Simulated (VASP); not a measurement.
All values below come from PBEsol GGA, VASP's PBE PAW potentials (set 64) (plane waves; VASP).

VASP ran on this input.

### INCAR
```
SYSTEM = SnO
PREC = Accurate; ENCUT = 620; LREAL = .False.
LASPH = .True.
EDIFF = 1E-6; NELM = 100; ALGO = Normal
LMAXMIX = 4
ISMEAR = 0; SIGMA = 0.05
GGA = PS
IBRION = 2; NSW = 40; ISIF = 4
EDIFFG = -0.005
LWAVE = .False.; LCHARG = .False.
```

POSCAR:
```
SnO
1.0
  3.8089122440   0.0000000000   0.0000000000
  0.0000000000   3.8089122440   0.0000000000
  0.0000000000   0.0000000000   4.7365485649
Sn O
2 2
Cart
  1.9044561220   0.0000000000   3.5825986441
  0.0000000000   1.9044561220   1.1539499208
  1.9044561220   1.9044561220   0.0000000000
  0.0000000000   0.0000000000   0.0000000000
```

**KPOINTS**
```
Automatic mesh
0
Gamma
7 7 5
0 0 0
```

POTCAR, in this order: Sn_d O (PBE.64 set). Program: vasp_std.

The resulting files:

**OSZICAR**
```
       N       E                     dE             d eps       ncg     rms          rms(c)
DAV:   1     0.421155096672E+03    0.42116E+03   -0.22814E+04  1464   0.286E+03
DAV:   2     0.332965821413E+02   -0.38786E+03   -0.38115E+03  1520   0.619E+02
DAV:   3    -0.251520776632E+02   -0.58449E+02   -0.57900E+02  1776   0.201E+02
DAV:   4    -0.273774767111E+02   -0.22254E+01   -0.22237E+01  1584   0.439E+01
DAV:   5    -0.274401926678E+02   -0.62716E-01   -0.62707E-01  1952   0.752E+00    0.108E+01
DAV:   6    -0.242833168556E+02    0.31569E+01   -0.21469E+01  2440   0.504E+01    0.464E+00
DAV:   7    -0.242530352154E+02    0.30282E-01   -0.19901E+00  1704   0.932E+00    0.247E+00
DAV:   8    -0.242398855386E+02    0.13150E-01   -0.50139E-01  2104   0.504E+00    0.961E-01
DAV:   9    -0.242191008693E+02    0.20785E-01   -0.14056E-01  2232   0.376E+00    0.231E-01
DAV:  10    -0.242206663335E+02   -0.15655E-02   -0.14430E-02  2112   0.114E+00    0.164E-01
DAV:  11    -0.242200500732E+02    0.61626E-03   -0.35980E-03  2288   0.594E-01    0.242E-02
DAV:  12    -0.242200907274E+02   -0.40654E-04   -0.39939E-04  1544   0.127E-01    0.281E-02
DAV:  13    -0.242200863061E+02    0.44213E-05   -0.32079E-05  2232   0.558E-02    0.438E-03
DAV:  14    -0.242200865770E+02   -0.27087E-06   -0.19251E-06  1336   0.166E-02
   1 F= -.24220087E+02 E0= -.24220037E+02  d E =-.242201E+02
```

File OUTCAR:
```
------------------------ aborting loop because EDIFF is reached ----------------------------------------
  FORCE on cell =-STRESS in cart. coord.  units (eV):
  Direction    XX          YY          ZZ          XY          YZ          ZX
  --------------------------------------------------------------------------------------
  Total       -0.0275905     -0.0275905     -0.0107571      0.0000000      0.0000000      0.0000000
  in kB       -0.6432883     -0.6432883     -0.2508093      0.0000000      0.0000000      0.0000000
  external PRESSURE =      -0.5124620 kB  Pullay stress =       0.0000000 kB
  volume of cell :       68.72
      direct lattice vectors                 reciprocal lattice vectors
     3.808912244  0.000000000  0.000000000     0.262542147  0.000000000  0.000000000
     0.000000000  3.808912244  0.000000000     0.000000000  0.262542147  0.000000000
     0.000000000  0.000000000  4.736548565     0.000000000  0.000000000  0.211124194
 POSITION                                       TOTAL-FORCE (eV/Angst)
 -----------------------------------------------------------------------------------
      1.90446      0.00000      3.58260        -0.000000      0.000000     -0.001949
      0.00000      1.90446      1.15395         0.000000      0.000000      0.001949
      1.90446      1.90446      0.00000        -0.000000      0.000000      0.000000
      0.00000      0.00000      0.00000        -0.000000     -0.000000      0.000000
 -----------------------------------------------------------------------------------
    total drift:                                0.000000     -0.000000     -0.000000
  FREE ENERGIE OF THE ION-ELECTRON SYSTEM (eV)
  ---------------------------------------------------
  free  energy   TOTEN  =       -24.2200865770 eV

  energy  without entropy=      -24.2199875531  energy(sigma->0) =      -24.22003707

 reached required accuracy - stopping structural energy minimisation
```
(Selected blocks of OUTCAR.)

Without a dispersion term in the relaxation, distances and binding between the weakly bound layers, chains or molecules are unreliable, and so is what depends on them.

The compound is SnO in the litharge structure. It was relaxed first.
